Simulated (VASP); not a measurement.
# PtF2 (Fm-3m) in VASP: a series of runs, part 2 of 2

VASP 6.6.1. Earlier steps stand in the parts before.

### Step 3. Single point, PBE+U, collinear spin, ferromagnetic start

INCAR reads:

```
ALGO = Normal
EDIFF = 1E-7
ENCUT = 520
GGA = PE
ISIF = 2
ISMEAR = 0
ISPIN = 2
LASPH = T
LCHARG = F
LDAU = T
LDAUJ = 0 0
LDAUL = 2 -1
LDAUPRINT = 1
LDAUTYPE = 2
LDAUU = 3 0
LMAXMIX = 4
LORBIT = 11
LREAL = F
LWAVE = F
MAGMOM = 0.5 0 0
NBANDS = 23
NELM = 100
NUPDOWN = 1
PREC = Accurate
SIGMA = 0.05
```

KPOINTS reads:

```
k-points
0
Gamma
  6 6 6
```

POSCAR reads:

```
PtF2
1.0
    0.0000000000      2.5525506100      2.5525506100
    2.5525506100      0.0000000000      2.5525506100
    2.5525506100      2.5525506100      0.0000000000
Pt F
1 2
Direct
    0.0000000000      0.0000000000      0.0000000000
    0.2500000000      0.2500000000      0.2500000000
    0.7500000000      0.7500000000      0.7500000000
```

Potentials or basis: VASP PAW PBE potentials, release 64 (Pt, F).

Command:

```bash
$ cat potpaw_PBE.64/Pt/POTCAR potpaw_PBE.64/F/POTCAR > POTCAR
$ mpirun -np 1 vasp_std > vasp.out
```

OUTCAR:

```text
EDIFF = 1E-7
   ENCUT = 520
   GGA = PE
   ISIF = 2
   ISMEAR = 0
   ISPIN = 2
   LASPH = T
   LORBIT = 11
   LREAL = F
   NELM = 100
   NUPDOWN = 1
   PREC = Accurate

 ion  position               nearest neighbor table
   1  0.000  0.000  0.000-   3 2.21   3 2.21   3 2.21   2 2.21   3 2.21   2 2.21   2 2.21   2 2.21

   2  0.250  0.250  0.250-   1 2.21   1 2.21   1 2.21   1 2.21
   3  0.750  0.750  0.750-   1 2.21   1 2.21   1 2.21   1 2.21

  LATTYP: Found a face centered cubic cell.
 ALAT       =     5.1051012200

  Lattice vectors:

 A1 = (   0.0000000000,   2.5525506100,   2.5525506100)
 A2 = (   2.5525506100,   0.0000000000,   2.5525506100)
 A3 = (   2.5525506100,   2.5525506100,   0.0000000000)

Analysis of symmetry for initial positions (statically):
=====================================================================
 Subroutine PRICEL returns:
 Original cell was already a primitive cell.

 Routine SETGRP: Setting up the symmetry group for a
 face centered cubic supercell.

 Subroutine GETGRP returns: Found 48 space group operations
 (whereof 48 operations were pure point group operations)
 out of a pool of 48 trial point group operations.

The static configuration has the point symmetry O_h .

Analysis of symmetry for dynamics (positions and initial velocities):
=====================================================================
 Subroutine PRICEL returns:
 Original cell was already a primitive cell.

 Routine SETGRP: Setting up the symmetry group for a
 face centered cubic supercell.

 Subroutine GETGRP returns: Found 48 space group operations
 (whereof 48 operations were pure point group operations)
 out of a pool of 48 trial point group operations.

The dynamic configuration has the point symmetry O_h .

Analysis of structural, dynamic, and magnetic symmetry:
=====================================================================
[... 184 lines left out ...]
  ---------------------------------------------------
  free energy    TOTEN  =        -8.22392425 eV

  energy without entropy =       -8.21720615  energy(sigma->0) =       -8.22056520

 E-fermi :   6.5906     XC(G=0): -11.6481

 val. band max:        6.5888213662   @ k =  -0.3333   0.1667   0.0000
 cond. band min:       5.9317200063   @ k =  -0.3333   0.1667   0.0000
 fundamental gap:     -0.6571013599
 Fermi energy:         5.8749668857

 spin component 1

 k-point     1 :       0.0000    0.0000    0.0000
  band No.  band energies     occupation
      1     -19.4293      1.00000
      2     -17.8763      1.00000
      3      -2.7016      1.00000
      4      -2.7016      1.00000
      5      -2.7016      1.00000
      6       0.9836      1.00000
[... 405 lines left out ...]
     22      29.9928      0.00000
     23      31.8453      0.00000
 Fermi energy:         6.5906074256

 spin component 2

 k-point     1 :       0.0000    0.0000    0.0000
  band No.  band energies     occupation
      1     -19.2399      1.00000
      2     -17.6692      1.00000
      3      -2.1504      1.00000
      4      -2.1504      1.00000
      5      -2.1503      1.00000
      6       1.1890      1.00000
[... 405 lines left out ...]
     22      30.2853      0.00000
     23      32.0100      0.00000

------------------------ aborting loop because EDIFF is reached ----------------------------------------

  FORCE on cell =-STRESS in cart. coord.  units (eV):
  Direction    XX          YY          ZZ          XY          YZ          ZX
  --------------------------------------------------------------------------------------
  -------------------------------------------------------------------------------------
  Total        6.6414382      6.6414382      6.6414382     -0.0000000     -0.0000000     -0.0000000
  in kB      319.9039737    319.9039737    319.9039737     -0.0000000     -0.0000000     -0.0000000
  external PRESSURE =     319.9039737 kB  Pullay stress =       0.0000000 kB

 VOLUME and BASIS-vectors are now :
 -----------------------------------------------------------------------------
  energy-cutoff  :      520.00
  volume of cell :       33.26
      direct lattice vectors                 reciprocal lattice vectors
     0.000000000  2.552550610  2.552550610    -0.195882502  0.195882502  0.195882502
     2.552550610  0.000000000  2.552550610     0.195882502 -0.195882502  0.195882502
     2.552550610  2.552550610  0.000000000     0.195882502  0.195882502 -0.195882502

 POSITION                                       TOTAL-FORCE (eV/Angst)
 -----------------------------------------------------------------------------------
      0.00000      0.00000      0.00000         0.000000     -0.000000     -0.000000
      1.27628      1.27628      1.27628         0.000000      0.000000     -0.000000
      3.82883      3.82883      3.82883        -0.000000     -0.000000      0.000000
 -----------------------------------------------------------------------------------
    total drift:                                0.000000      0.000000      0.000000

  FREE ENERGIE OF THE ION-ELECTRON SYSTEM (eV)
  ---------------------------------------------------
  free  energy   TOTEN  =        -8.2239242513 eV

  energy  without entropy=       -8.2172061544  energy(sigma->0) =       -8.22056520

 total charge

# of ion       s       p       d       tot
------------------------------------------
    1        0.357   0.370   8.293   9.019
    2        1.762   4.287   0.000   6.049
    3        1.762   4.287   0.000   6.049
--------------------------------------------------
tot          3.880   8.944   8.293  21.117

 magnetization (x)

# of ion       s       p       d       tot
------------------------------------------
    1        0.002   0.002   0.799   0.802
    2        0.001   0.104   0.000   0.105
    3        0.001   0.104   0.000   0.105
--------------------------------------------------
tot          0.003   0.209   0.799   1.011
```

OSZICAR:

```text
N       E                     dE             d eps       ncg     rms          rms(c)
DAV:   1     0.141310350939E+03    0.14131E+03   -0.13170E+04  1512   0.997E+02
DAV:   2    -0.433510379868E+01   -0.14565E+03   -0.14024E+03  1801   0.260E+02
DAV:   3    -0.881609628220E+01   -0.44810E+01   -0.44583E+01  1745   0.432E+01
DAV:   4    -0.883805544477E+01   -0.21959E-01   -0.21958E-01  1717   0.339E+00
DAV:   5    -0.883823544948E+01   -0.18000E-03   -0.18000E-03  1759   0.311E-01    0.211E+01
DAV:   6    -0.816479845846E+01    0.67344E+00   -0.23171E+00  1521   0.161E+01    0.146E+01
DAV:   7    -0.819841236041E+01   -0.33614E-01   -0.27634E-01  1556   0.509E+00    0.873E+00
DAV:   8    -0.821064359504E+01   -0.12231E-01   -0.58328E-02  1535   0.177E+00    0.315E+00
DAV:   9    -0.822354539977E+01   -0.12902E-01   -0.74291E-03  1647   0.660E-01    0.360E-01
DAV:  10    -0.822367608921E+01   -0.13069E-03   -0.13784E-03  1675   0.294E-01    0.826E-02
DAV:  11    -0.822383366137E+01   -0.15757E-03   -0.16388E-04  1612   0.925E-02    0.537E-02
DAV:  12    -0.822392119913E+01   -0.87538E-04   -0.59625E-05  1563   0.487E-02    0.158E-02
DAV:  13    -0.822392303828E+01   -0.18391E-05   -0.20766E-06  1738   0.111E-02    0.784E-03
DAV:  14    -0.822392400596E+01   -0.96768E-06   -0.75709E-07  1549   0.561E-03    0.313E-03
DAV:  15    -0.822392425638E+01   -0.25042E-06   -0.25544E-07  1575   0.341E-03    0.229E-03
DAV:  16    -0.822392425129E+01    0.50909E-08   -0.17725E-08  1391   0.919E-04
   1 F= -.82239243E+01 E0= -.82205652E+01  d E =-.671810E-02  mag=     1.0000
```

Wall time 34 s (1 thread of AMD EPYC 7R43 (Zen 3), shared host); peak memory 0.15 GiB.

Results:

```yaml
Free_energy: -8.2239 eV
Pressure: 32.0 GPa
Net_moment: 1.00 μB per cell
Site_moments: Pt +0.80; F +0.10 μB
Valence_electrons_inside_the_program's_atomic_spheres: Pt 9.02; F 6.05
```

Eigenvalues of the final occupation matrices:
| site | spin | trace | eigenvalues |
| --- | --- | --- | --- |
| site 1 d | 1 | 4.57 | 0.89 0.89 0.89 0.95 0.95 |
| site 1 d | 2 | 3.77 | 0.63 0.63 0.63 0.94 0.94 |

Caveat: the pressure on the cell as given is tens of GPa; the total moment is fixed, so each spin has its own Fermi level.

### Step 4. Single point, LDA+U, collinear spin, ferromagnetic start

INCAR reads:

```
  ALGO = Normal
  EDIFF = 1E-6
  ENCUT = 520
  ISIF = 2
  ISMEAR = 0
  ISPIN = 2
  LASPH = True
  LCHARG = False
  LDAU = True
  LDAUJ = 0 0
  LDAUL = 2 -1
  LDAUPRINT = 1
  LDAUTYPE = 2
  LDAUU = 4 0
  LMAXMIX = 4
  LORBIT = 11
  LREAL = False
  LWAVE = False
  MAGMOM = 0.5 0 0
  NBANDS = 23
  NELM = 80
  PREC = Accurate
  SIGMA = 0.05
```

KPOINTS is that of step 3.

POSCAR is that of step 3.

Potentials or basis: VASP PAW LDA potentials, release 64 (Pt, F).

Command:

```bash
$ cat potpaw_LDA.64/Pt/POTCAR potpaw_LDA.64/F/POTCAR > POTCAR
$ mpirun -np 1 vasp_std > vasp.out
```

Wall time 28 s (1 thread of AMD EPYC 7R43 (Zen 3), shared host); peak memory 0.12 GiB.

It converged, with:

* Free energy: -10.8430 eV
* Pressure: 18.3 GPa
* Band gap on the k mesh: none (metal or under the smearing width)
* Net moment: 2.00 μB per cell
* Site moments: Pt +1.58; F +0.22 μB
* Valence electrons inside the program's atomic spheres: Pt 9.04; F 6.03

Levels at points of the mesh, in eV from the Fermi level:
Spin up:
```
           k point  band 11  band 12  band 13  band 14  band 15  band 16
(0.00, 0.00, 0.00)    -0.81    -0.81    -0.81     0.00    10.96    10.96
(0.50, 0.00, 0.00)    -3.85    -1.18    -1.18     4.85     6.06    13.84
(0.50, 0.50, 0.00)    -3.73    -1.94    -1.94     5.96     7.90     9.66
```
Spin down:
```csv
k point,band 7,band 8,band 9,band 10,band 11,band 12,band 13,band 14,band 15,band 16
"(0.00, 0.00, 0.00)",-5.10,-5.10,-3.66,-3.66,0.33,1.52,1.52,1.52,11.14,11.14
"(0.50, 0.00, 0.00)",-6.10,-6.10,-3.18,-3.18,-0.88,0.97,0.97,5.35,6.24,14.16
"(0.50, 0.50, 0.00)",-5.83,-4.60,-3.12,-3.12,-1.04,0.36,0.36,6.49,8.13,9.84
```

Eigenvalues of the final occupation matrices:
| site | spin | trace | eigenvalues |
| --- | --- | --- | --- |
| site 1 d | 1 | 4.96 | 0.96 0.96 1.01 1.01 1.01 |
| site 1 d | 2 | 3.38 | 0.49 0.49 0.49 0.95 0.95 |

Spin-orbit coupling is left out, which matters for the levels of Pt. The state reached can hang on the start; a lower one may exist.

### Step 5. Single point, LDA+U, collinear spin, ferromagnetic start

INCAR reads:

```
ALGO = Normal
EDIFF = 1E-6
ENCUT = 520
GGA = CA
ISIF = 2
ISMEAR = 0
ISPIN = 2
LASPH = True
LCHARG = False
LDAU = True
LDAUJ = 0 0
LDAUL = 2 -1
LDAUPRINT = 1
LDAUTYPE = 2
LDAUU = 4 0
LMAXMIX = 4
LORBIT = 11
LREAL = False
LWAVE = False
MAGMOM = 0.5 0 0
NELM = 100
PREC = Accurate
SIGMA = 0.05
```

KPOINTS is that of step 4.

POSCAR is that of step 4.

Command:

```bash
$ cat potpaw_LDA.64/Pt/POTCAR potpaw_LDA.64/F/POTCAR > POTCAR
$ mpirun -np 1 vasp_std > vasp.out
```

Wall time 17 s (1 thread of AMD EPYC 7R43 (Zen 3), shared host); peak memory 0.12 GiB.

The run converged. Its results:

- Free energy: -10.8430 eV
- Pressure: 18.3 GPa
- Band gap on the k mesh: none (metal or under the smearing width)
- Net moment: 2.00 μB per cell
- Site moments: Pt +1.58; F +0.22 μB
- Valence electrons inside the program's atomic spheres: Pt 9.04; F 6.03

Levels at points of the mesh, in eV from the Fermi level:
Spin up:
| k point | band 10 | band 11 | band 12 | band 13 | band 14 | band 15 | band 16 |
| --- | --- | --- | --- | --- | --- | --- | --- |
| (0.00, 0.00, 0.00) | -4.29 | -0.81 | -0.81 | -0.81 | 0.00 | 10.96 | 10.96 |
| (0.50, 0.00, 0.00) | -4.12 | -3.85 | -1.18 | -1.18 | 4.85 | 6.06 | 13.84 |
| (0.50, 0.50, 0.00) | -3.78 | -3.73 | -1.94 | -1.94 | 5.96 | 7.90 | 9.66 |
Spin down:
| k point | band 8 | band 9 | band 10 | band 11 | band 12 | band 13 | band 14 | band 15 |
| --- | --- | --- | --- | --- | --- | --- | --- | --- |
| (0.00, 0.00, 0.00) | -5.10 | -3.66 | -3.66 | 0.33 | 1.52 | 1.52 | 1.52 | 11.14 |
| (0.50, 0.00, 0.00) | -6.10 | -3.18 | -3.18 | -0.88 | 0.97 | 0.97 | 5.35 | 6.24 |
| (0.50, 0.50, 0.00) | -4.60 | -3.12 | -3.12 | -1.04 | 0.36 | 0.36 | 6.49 | 8.13 |

Eigenvalues of the final occupation matrices:
```csv
site,spin,trace,eigenvalues
site 1 d,1,4.96,0.96 0.96 1.01 1.01 1.01
site 1 d,2,3.38,0.49 0.49 0.49 0.95 0.95
```

The run has no spin-orbit coupling, so splittings on Pt are missing. The state reached can hang on the start; a lower one may exist.

### Step 6. Summary

```tsv
level	potentials or basis	spin	U	fixed moment (μB)	gap on the mesh (eV)	pressure (GPa)	moment (μB)
PBE+U	VASP PAW PBE potentials, release 64 (Pt, F)	collinear, random start	Pt d U = 3 eV	-	none	35.8	2.01
PBE+U	VASP PAW PBE potentials, release 64 (Pt, F)	collinear, ferromagnetic start	Pt d U = 3 eV	1	-	32.0	1.00
LDA+U	VASP PAW LDA potentials, release 64 (Pt, F)	collinear, ferromagnetic start	Pt d U = 4 eV	-	none	18.3	2.00
```

Alike in all rows: task single point; cell as given; k mesh 6 × 6 × 6; cutoff (eV) 520; smearing gaussian 0.05 eV.

Caveats: the pressure on the cell as given is tens of GPa (some runs); the total moment is fixed, so each spin has its own Fermi level (some runs).

Total energies depend on the potentials used, so only differences within one code and one set of settings carry meaning.
